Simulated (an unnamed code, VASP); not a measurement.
# SnO2 in two plane-wave programs

Wanted: the spread between two codes on one cell, functional and k mesh. The cell is taken from a series of runs on this material, whose earlier steps may have relaxed, scaled, displaced or heated it; both programs get it as it stands.

Calculated with the unnamed code; plane waves, with VASP 6.6.1 beside it; PBE.

## (1) The structure

The cell holds 3 atoms: 1 Sn and 2 O. Its edges and angles: a = 3.130 Å, b = 3.130 Å, c = 28.308 Å, α = 90.0°, β = 90.0°, γ = 120.0°. Vacuum lies along c.

## (2) the unnamed code: zone-centre phonons, PBE, pair 1

The unnamed code runs on its PAW soft_1 files.

Second derivatives magnify differences that forces hide, and they need a tight electronic threshold.

Contents of input.yaml:

```yaml
crystal:
  lattice:
    - [3.1304587009, 0.0, 0.0]
    - [-1.5652293505, 2.7110567605, 0.0]
    - [0.0, 0.0, 28.308]
  atoms:
    - { symbol: Sn, position: [0.0, 0.0, 0.3532570298] }
    - { symbol: O, position: [0.3333333333, 0.6666666667, 0.3905563124] }
    - { symbol: O, position: [0.6666666667, 0.3333333333, 0.3159577472] }
  periodic: [true, true, false]
kpoints:
  mp_grid: { grid: [9, 9, 1] }
hamiltonian:
  xc: pbe
  pseudopotentials: { kind: paw, paw: { folder: soft_1 } }
scf:
  occupations: { method: fixed }
output:
  eigenvalues: true
phonons:
  method: dfpt
```

The run is started by

```bash
dft run input.yaml --threads 4 --pin off --max-ram 16384MiB --backend cpu --events-out ev --progress --plain --runs-dir out
```

Numbers of over 12 decimals in the logs are rounded to 6 here.

The log of the run:

```text
Warning: crystal.symmetry: narrowed to the stabiliser of the run's FFT grids — unitary ops 12 → 6. A phonons.method: dfpt run fills in the rows of the dynamical matrix that it does not solve by its symmetry operations, which is exact only for operations that map its FFT grids onto themselves: filled in by any other, the frequencies could depend on the order in which like atoms are typed, or, by more than the grids' own error, on where the crystal sits among the grids' points. Excluded: 6 operations. The run can therefore solve more perturbations, solve them on more k-points, or both, and cost more. [rest of the remark cut]
Engine: dft, aarch64-unknown-linux-gnu
Pseudopotentials: kind: paw
Pseudopotential: Sn, paw, valence charge 14, recommended cutoff 420 eV (normal), soft_1/Sn.paw
Pseudopotential: O, paw, valence charge 6, recommended cutoff 420 eV (normal), soft_1/O.paw
Functional definition: PBE
  parameter kappa = 0.804
  parameter beta = 0.066725
  exchange = pbe_x(kappa = kappa, mu = beta*pi^2/3)
  correlation = pbe_c(beta = beta)
Crystal: 3 atoms, lattice volume = 240.246 Å³
Basis set: ecut = 420 eV, 4655 PW (Γ), exchange–correlation on 48×48×384 points (8 copies of the dense FFT grid, shifted against one another)
Bands: 17, of which v1, the nominal top of the filled ones, is band 13 counted from 1 (12 counted from 0)
Symmetry: 12 space group operations
k-points: 25 of 81 (irreducible under 2 space group operations, time reversal used)
Non-local potential: Sn, projectors of the file, l = 0: 2, l = 1: 2, l = 2: 2, l = 3: 1
Non-local potential: O, projectors of the file, l = 0: 2, l = 1: 2, l = 2: 1
PAW form: soft (Blöchl's): semilocal exchange-correlation on the pseudo side does not see the compensation charge
PAW one-centre angular grid: Sn, 590 points (default); XC on 64 Gauss nodes
PAW one-centre angular grid: O, 110 points (default); XC on 64 Gauss nodes
Initial density: superposition of atomic densities (neutral atoms: chi_scale 0, normalization atom)
Initial wavefunctions: pseudopotential atomic-orbital guess
Functional: x = pbe(κ = 0.804, μ = 0.219515), c = pbe(β = 0.066725)
SCF iter   1: F=—  HF=-7161.386610 eV  |F-HF|=—  |Δ(HF+E_count)|=         —  Δρ=6.40e-2  dr2=1.02e1  ethr=3.10e-3  ⟨swp⟩=7.1  Hψ=2601  notcnv=0  defer=44
preconditioner: auto → none  [insulator: Δε(μ)=4.729 eV  Ē_g=19.614 eV  n_scr=16 (ndim 8)  ℏωp=12.2 eV  f_vac=0.804  ε∞_Penn≈1.4]
SCF iter   2: F=—  HF=-7159.360894 eV  |F-HF|=—  |Δ(HF+E_count)|=    2.03e0  Δρ=4.44e-2  dr2=2.97e0  ethr=3.10e-3  ⟨swp⟩=5.6  Hψ=1637  notcnv=0  defer=47
SCF iter   3: F=—  HF=-7158.532053 eV  |F-HF|=—  |Δ(HF+E_count)|=   8.29e-1  Δρ=9.97e-3  dr2=1.08e-1  ethr=3.10e-3  ⟨swp⟩=4.8  Hψ=1383  notcnv=0  defer=38
SCF iter   4: F=—  HF=-7158.527375 eV  |F-HF|=—  |Δ(HF+E_count)|=   4.68e-3  Δρ=1.16e-3  dr2=4.09e-3  ethr=4.16e-4  ⟨swp⟩=3.6  Hψ=916  notcnv=0  defer=49
SCF iter   5: F=—  HF=-7158.525744 eV  |F-HF|=—  |Δ(HF+E_count)|=   1.63e-3  Δρ=3.81e-4  dr2=1.28e-4  ethr=1.57e-5  ⟨swp⟩=4.3  Hψ=1075  notcnv=0  defer=49
SCF iter   6: F=—  HF=-7158.525728 eV  |F-HF|=—  |Δ(HF+E_count)|=   1.63e-5  Δρ=1.61e-4  dr2=2.43e-5  ethr=4.92e-7  ⟨swp⟩=3.2  Hψ=1047  notcnv=0  defer=49
SCF iter   7: F=—  HF=-7158.525729 eV  |F-HF|=—  |Δ(HF+E_count)|=   1.56e-6  Δρ=3.38e-5  dr2=1.15e-6  ethr=9.34e-8  ⟨swp⟩=3.0  Hψ=866  notcnv=0  defer=49
SCF iter   8: F=—  HF=-7158.525731 eV  |F-HF|=—  |Δ(HF+E_count)|=   1.89e-6  Δρ=5.56e-6  dr2=3.29e-8  ethr=4.44e-9  ⟨swp⟩=2.8  Hψ=870  notcnv=0  defer=49
SCF iter   9: F=—  HF=-7158.525731 eV  |F-HF|=—  |Δ(HF+E_count)|=   8.45e-9  Δρ=5.85e-7  dr2=4.50e-10  ethr=1.26e-10  ⟨swp⟩=3.4  Hψ=980  notcnv=0  defer=49
SCF iter  10: F=-7158.525731 eV  HF=-7158.525731 eV  |F-HF|=2.00e-11  |Δ(HF+E_count)|=  2.06e-10  Δρ=7.44e-8  dr2=8.60e-12  ethr=1.00e-12  ⟨swp⟩=27.3  Hψ=5429  notcnv=0
SCF 1 converged in 10 iterations: F = -7158.525731 eV  dr2 = 8.60e-12
  greatest PAW one-centre occupation: 0.996 electrons in one spin orbital (limit 2), on the Sn atom at site 0 (counted from 0), in its partial waves of l = 2
DFPT response loops at Γ: preconditioner auto → none (the input reference at scf.mixing.eps_inf says where Resta's filter doesn't serve); β = 0.50; Broyden in place of MSR1
SCF converged after 10 iterations
Free energy (F): -7158.525731 eV
Harris-Foulkes:  -7158.525731 eV  (|F-HF|=2.00e-11)
Internal energy: -7158.525731 eV  (E = F + TS)
E sigma→0 (E₀):  -7158.525731 eV
Fermi energy:    -8.621574 eV
--- Per-component energies (eV) ---
  E_band       = -510.143044
  E_kinetic    = 508.141258
  E_local      = -45360.876864  (includes V_loc(G=0)·N_el)
  E_nonlocal   = 250.178189
  E_hartree    = 22385.180902
  E_xc         = -268.464841
  E_vxc        = -262.579403  (∫ρ·V_xc dr)
  E_paw        = -4698.789611  (= ΣΔE_a)
  E_vpaw       = -415.370130  (= ΣTr[D̂ρ^β])
  E_aug_tail   = 0.001846  (compensation charges beyond the density's cutoff)
  E_ewald      = 20026.103389
  E_smearing   = -0.000000  (= −TS)
  E_closure    = -0.000000  (closes the sum)
  Σ components = -7158.525731   (vs F -7158.525731, Δ=0.00e0)
--- Band table (eV; the first three rows and the last of 25) ---
  k-point 0: bands = [... 9 lower, -9.6219, -9.1930, -9.0873, -9.0873, -5.4874, -2.4742, -0.2220, -0.2009]
  k-point 1: bands = [... 9 lower, -9.8856, -9.5143, -9.0106, -8.9407, -4.8961, -1.9630, 0.0027, 0.0367]
  k-point 2: bands = [... 9 lower, -10.4138, -9.8735, -8.9350, -8.8398, -3.7613, -1.0476, 0.5057, 0.8198]
  k-point 24: bands = [... 9 lower, -11.5057, -10.2336, -9.1988, -8.6216, -2.3847, 0.5964, 0.7716, 2.5713]
--- Phonons (Γ-DFPT): 6 representative perturbations + reference, on 25 of 81 k-points (Σ response iterations 26) ---
  ASR residual: 1.708e-4 → 0.000e0 eV/Å²; symmetrization residual: 2.389e-5 eV/Å²
  The last average, over the group as it would stand without the narrowing to the FFT grids, took up to 5.307e-7 eV/Å² of the zone centre's force constants
  ASR residual per site (eV/Å²): 1.71e-4 3.28e-5 3.38e-5
  Γ frequencies (cm⁻¹): 0.00 0.00 0.00 411.49 411.49 436.87 436.87 500.79 564.26
  non-analytic LO–TO correction: not included (Born effective charges unavailable; polar crystals: no LO–TO splitting at Γ)
```

The job ended after 18 s (4 threads of Arm Neoverse V2, shared host; peak memory 0.78 GiB).

## (3) VASP: zone-centre phonons, PBE, pair 1

The same cell, functional and mesh now go to VASP, with its own data sets.

Lines of VASP's logs that name or quote its potential files are left out.

Contents of INCAR:

```
SYSTEM = SnO2
PREC = Accurate
ENCUT = 600
EDIFF = 1E-08
NELM = 120
ISMEAR = 0
SIGMA = 0.01
LREAL = .FALSE.
ALGO = Normal
GGA = PE
NBANDS = 19
LORBIT = 11
LWAVE = .FALSE.
LCHARG = .FALSE.
ISIF = 2
IBRION = 8
LASPH = .TRUE.
GGA_COMPAT = .FALSE.
EFERMI = MIDGAP
NELMDL = -8
KPAR = 2
```

Contents of POSCAR:

```
SnO2
1.0
    3.1304587009      0.0000000000      0.0000000000
   -1.5652293505      2.7110567605      0.0000000000
    0.0000000000      0.0000000000     28.3080000000
Sn O
1 2
Direct
    0.0000000000      0.0000000000      0.3532570298
    0.3333333333      0.6666666667      0.3905563124
    0.6666666667      0.3333333333      0.3159577472
```

Contents of KPOINTS:

```
Automatic mesh
0
Gamma
9 9 1
0 0 0
```

The projector-augmented-wave data sets are Sn_d and O (PBE family, release 64).

The run is started by

```bash
mpirun -np 2 vasp_std
```

The log of the run:

```text
[banner, memory and clock lines left out]
running    2 mpi-ranks, on    1 nodes
 distrk:  each k-point on    1 cores,    2 groups
 distr:  one band on    1 cores,    1 groups

 POSCAR found type information on POSCAR SnO
 POSCAR found :  2 types and       3 ions
 LDA part: xc-table for (Slater+PW92), standard interpolation
 POSCAR, INCAR and KPOINTS ok, starting setup
 FFT: planning ... GRIDC
 FFT: planning ... GRID_SOFT
 FFT: planning ... GRID
 WAVECAR not read
 entering main loop
       N       E                     dE             d eps       ncg     rms          rms(c)
DAV:   1     0.258932613029E+03    0.25893E+03   -0.12364E+04   512   0.125E+03
DAV:   2     0.177288712698E+02   -0.24120E+03   -0.23174E+03   612   0.288E+02
DAV:   3    -0.201242086000E+02   -0.37853E+02   -0.37766E+02   592   0.137E+02
DAV:   4    -0.209957520457E+02   -0.87154E+00   -0.87087E+00   630   0.254E+01
DAV:   5    -0.210087047146E+02   -0.12953E-01   -0.12950E-01   600   0.306E+00
DAV:   6    -0.210092728975E+02   -0.56818E-03   -0.56818E-03   635   0.612E-01
DAV:   7    -0.210093072457E+02   -0.34348E-04   -0.34348E-04   673   0.128E-01
DAV:   8    -0.210093074299E+02   -0.18423E-06   -0.18415E-06   643   0.921E-03    0.108E+01
DAV:   9    -0.180949301134E+02    0.29144E+01   -0.13397E+01   695   0.593E+01    0.460E+00
DAV:  10    -0.181085993828E+02   -0.13669E-01   -0.75689E-01   471   0.688E+00    0.226E+00
DAV:  11    -0.180899018948E+02    0.18697E-01   -0.68768E-02   600   0.289E+00    0.754E-01
DAV:  12    -0.180869505319E+02    0.29514E-02   -0.12601E-02   683   0.190E+00    0.968E-02
DAV:  13    -0.180874191561E+02   -0.46862E-03   -0.18775E-03   550   0.389E-01    0.387E-02
DAV:  14    -0.180874534106E+02   -0.34255E-04   -0.11803E-04   702   0.124E-01    0.166E-02
[...]
DAV:  20    -0.180877142940E+02   -0.14451E-04   -0.36944E-07   584   0.341E-03    0.100E-03
DAV:  21    -0.180877231139E+02   -0.88199E-05   -0.49581E-07   578   0.453E-03    0.546E-04
DAV:  22    -0.180877241922E+02   -0.10783E-05   -0.22041E-08   555   0.143E-03    0.168E-04
DAV:  23    -0.180877253943E+02   -0.12022E-05   -0.97669E-09   463   0.658E-04    0.802E-05
DAV:  24    -0.180877258428E+02   -0.44846E-06   -0.38782E-09   479   0.505E-04    0.419E-05
DAV:  25    -0.180877259914E+02   -0.14865E-06   -0.75357E-10   498   0.174E-04    0.179E-05
DAV:  26    -0.180877260539E+02   -0.62501E-07   -0.28210E-10   462   0.121E-04    0.828E-06
DAV:  27    -0.180877260612E+02   -0.72723E-08    0.85855E-11   488   0.982E-05
   1 F= -.18087726E+02 E0= -.18087726E+02  d E =0.000000E+00
 Linear response reoptimize wavefunctions to high precision
DAV:   1    -0.180877260681E+02   -0.68985E-08    0.95378E-11   440   0.691E-05
DAV:   2    -0.180877260681E+02    0.21828E-10    0.10928E-10   516   0.209E-05
 Linear response DOF=           4
 Linear response progress:
  Degree of freedom:   1/  4
       N       E                     dE             d eps       ncg     rms          rms(c)
RMM:   1    -0.197718073160E+00   -0.19772E+00    0.21945E+00  1221   0.184E+01
RMM:   2    -0.204699555026E+00   -0.69815E-02   -0.19110E-02  1721   0.116E+00    0.927E-02
RMM:   3    -0.204470403502E+00    0.22915E-03   -0.15399E-03  1776   0.288E-01    0.513E-02
RMM:   4    -0.204119778019E+00    0.35063E-03   -0.14746E-04  1858   0.926E-02    0.282E-02
RMM:   5    -0.203949689605E+00    0.17009E-03   -0.32656E-05  1855   0.422E-02    0.702E-03
RMM:   6    -0.203939877010E+00    0.98126E-05   -0.45528E-06  2007   0.154E-02    0.214E-03
RMM:   7    -0.203948240962E+00   -0.83640E-05   -0.11284E-06  2009   0.541E-03    0.310E-04
RMM:   8    -0.203949231354E+00   -0.99039E-06   -0.21800E-07  2058   0.209E-03    0.677E-05
RMM:   9    -0.203949424591E+00   -0.19324E-06   -0.19765E-07  2098   0.899E-04    0.524E-05
RMM:  10    -0.203949503435E+00   -0.78844E-07    0.35674E-10  2059   0.438E-04    0.135E-05
RMM:  11    -0.203949405519E+00    0.97916E-07    0.32914E-07  2109   0.235E-04    0.465E-06
RMM:  12    -0.203949374863E+00    0.30656E-07    0.25374E-07  2074   0.139E-04    0.325E-06
RMM:  13    -0.203949334518E+00    0.40345E-07    0.14837E-07  2009   0.942E-05    0.266E-06
RMM:  14    -0.203949336133E+00   -0.16150E-08    0.93516E-08  2000   0.663E-05    0.975E-07
 first order change of Fermi-energy   0.74464E-04
 force on displaced ion       1 direction 1 : -16.031   0.000   0.000
 Linear response progress:
  Degree of freedom:   2/  4
       N       E                     dE             d eps       ncg     rms          rms(c)
RMM:   1    -0.245657749531E+00   -0.24566E+00    0.23912E+00   601   0.196E+01
RMM:   2    -0.250586262267E+00   -0.49285E-02   -0.24422E-02   844   0.128E+00    0.140E-01
RMM:   3    -0.248594659949E+00    0.19916E-02   -0.24193E-03   915   0.375E-01    0.992E-02
RMM:   4    -0.246903144136E+00    0.16915E-02   -0.12338E-03   910   0.239E-01    0.368E-02
RMM:   5    -0.246542126317E+00    0.36102E-03   -0.17649E-04   944   0.783E-02    0.208E-02
RMM:   6    -0.246478313868E+00    0.63812E-04   -0.43692E-05   897   0.364E-02    0.907E-03
RMM:   7    -0.246540833868E+00   -0.62520E-04   -0.62184E-06   911   0.136E-02    0.263E-03
RMM:   8    -0.246559863496E+00   -0.19030E-04   -0.11340E-05   896   0.116E-02    0.140E-03
RMM:   9    -0.246550087423E+00    0.97761E-05   -0.38477E-06   943   0.640E-03    0.928E-04
RMM:  10    -0.246557857651E+00   -0.77702E-05   -0.12591E-06   882   0.365E-03    0.371E-04
RMM:  11    -0.246554923600E+00    0.29341E-05   -0.57659E-07   919   0.188E-03    0.362E-04
RMM:  12    -0.246555474594E+00   -0.55099E-06   -0.25057E-07   931   0.135E-03    0.111E-04
RMM:  13    -0.246556321330E+00   -0.84674E-06   -0.30695E-08   957   0.561E-04    0.907E-05
RMM:  14    -0.246556112973E+00    0.20836E-06   -0.28061E-07   925   0.453E-04    0.417E-05
RMM:  15    -0.246556107759E+00    0.52143E-08   -0.14425E-07   950   0.177E-04    0.248E-05
RMM:  16    -0.246556149030E+00   -0.41271E-07   -0.28105E-07   919   0.184E-04    0.165E-05
RMM:  17    -0.246556146434E+00    0.25954E-08    0.24241E-07   949   0.878E-05    0.524E-06
RMM:  18    -0.246556129361E+00    0.17073E-07    0.28438E-08   886   0.867E-05    0.158E-06
RMM:  19    -0.246556143639E+00   -0.14278E-07    0.11947E-08   887   0.644E-05    0.111E-06
RMM:  20    -0.246556146241E+00   -0.26014E-08    0.92214E-10   933   0.479E-05    0.575E-07
 first order change of Fermi-energy  -0.13899E-07
 force on displaced ion       1 direction 3 :   0.000  -0.000 -29.274
 Linear response progress:
  Degree of freedom:   3/  4
       N       E                     dE             d eps       ncg     rms          rms(c)
RMM:   1    -0.369955994377E+00   -0.36996E+00    0.23520E-01  3365   0.413E+00
RMM:   2    -0.355167057607E+00    0.14789E-01   -0.10863E-02  2652   0.111E+00    0.157E-01
RMM:   3    -0.357175587298E+00   -0.20085E-02   -0.15598E-03  2816   0.296E-01    0.843E-02
RMM:   4    -0.358863891874E+00   -0.16883E-02   -0.47122E-04  2711   0.151E-01    0.182E-02
RMM:   5    -0.358920620544E+00   -0.56729E-04   -0.37946E-05  3058   0.384E-02    0.858E-03
RMM:   6    -0.358817450604E+00    0.10317E-03   -0.64637E-06  3117   0.160E-02    0.166E-03
RMM:   7    -0.358851233248E+00   -0.33783E-04   -0.89382E-07  3155   0.481E-03    0.850E-04
RMM:   8    -0.358839033536E+00    0.12200E-04    0.10839E-07  3196   0.193E-03    0.123E-04
RMM:   9    -0.358839803019E+00   -0.76948E-06   -0.24499E-07  3382   0.571E-04    0.597E-05
RMM:  10    -0.358840367492E+00   -0.56447E-06    0.23680E-07  3298   0.206E-04    0.112E-05
RMM:  11    -0.358840344859E+00    0.22633E-07    0.89011E-08  3423   0.853E-05    0.437E-06
RMM:  12    -0.358840391254E+00   -0.46395E-07    0.35901E-08  3319   0.511E-05    0.194E-06
RMM:  13    -0.358840370732E+00    0.20522E-07    0.28652E-08  3311   0.392E-05    0.341E-07
RMM:  14    -0.358840373998E+00   -0.32658E-08    0.71037E-09  2969   0.345E-05    0.219E-07
 first order change of Fermi-energy  -0.11552E-03
 force on displaced ion       2 direction 1 :  -9.730  -0.001   0.001
 Linear response progress:
  Degree of freedom:   4/  4
       N       E                     dE             d eps       ncg     rms          rms(c)
RMM:   1    -0.411767634357E+00   -0.41177E+00    0.22416E-01   941   0.434E+00
RMM:   2    -0.399039719841E+00    0.12728E-01   -0.13748E-02   813   0.979E-01    0.200E-01
RMM:   3    -0.399783364046E+00   -0.74364E-03   -0.21992E-03   874   0.319E-01    0.849E-02
RMM:   4    -0.400449850769E+00   -0.66649E-03   -0.38021E-04   881   0.136E-01    0.376E-02
RMM:   5    -0.400822589972E+00   -0.37274E-03   -0.17409E-04   918   0.812E-02    0.120E-02
RMM:   6    -0.400775406948E+00    0.47183E-04   -0.65998E-06   924   0.178E-02    0.747E-03
RMM:   7    -0.400631256052E+00    0.14415E-03   -0.41957E-06   843   0.125E-02    0.216E-03
RMM:   8    -0.400624738149E+00    0.65179E-05   -0.55703E-07   879   0.455E-03    0.152E-03
RMM:   9    -0.400581878931E+00    0.42859E-04   -0.27483E-06   927   0.604E-03    0.680E-04
RMM:  10    -0.400565551882E+00    0.16327E-04   -0.11007E-06   906   0.301E-03    0.316E-04
RMM:  11    -0.400555951968E+00    0.95999E-05   -0.76304E-07   942   0.154E-03    0.252E-04
RMM:  12    -0.400552226828E+00    0.37251E-05   -0.38646E-07   886   0.121E-03    0.108E-04
RMM:  13    -0.400551182134E+00    0.10447E-05   -0.55436E-07   965   0.480E-04    0.887E-05
RMM:  14    -0.400549682103E+00    0.15000E-05    0.12421E-07   861   0.409E-04    0.353E-05
RMM:  15    -0.400549123009E+00    0.55909E-06    0.28411E-08   977   0.170E-04    0.215E-05
RMM:  16    -0.400548807232E+00    0.31578E-06   -0.27277E-08   886   0.163E-04    0.130E-05
RMM:  17    -0.400548651902E+00    0.15533E-06   -0.59554E-08   935   0.126E-04    0.552E-06
RMM:  18    -0.400548628001E+00    0.23902E-07   -0.66923E-08   952   0.643E-05    0.370E-06
RMM:  19    -0.400548582345E+00    0.45655E-07   -0.71300E-08   928   0.735E-05    0.154E-06
RMM:  20    -0.400548566952E+00    0.15393E-07    0.18753E-08   948   0.496E-05    0.114E-06
RMM:  21    -0.400548551644E+00    0.15308E-07   -0.33630E-08   913   0.489E-05    0.603E-07
RMM:  22    -0.400548549576E+00    0.20683E-08   -0.19652E-08   943   0.399E-05    0.315E-07
 first order change of Fermi-energy  -0.20133E+01
 force on displaced ion       2 direction 3 :   0.000  -0.000 -14.687
 Linear response finished
```

[end of part 1 of 3]

[Lines on the potential files, build, host, timing and source positions are cut from VASP's logs without a mark.]

[Logs are printed without paths, hosts, clocks, repeated set-up lines and the standing remarks that a program may print on its own settings, such as how far it seeks lower states.]

[Hosts, paths, dates, database ids (printed as entryN), source tags and the programs' standing remarks are cut or masked in the printed files.]

[VASP runs that did not converge can be left out without a line of their own.]
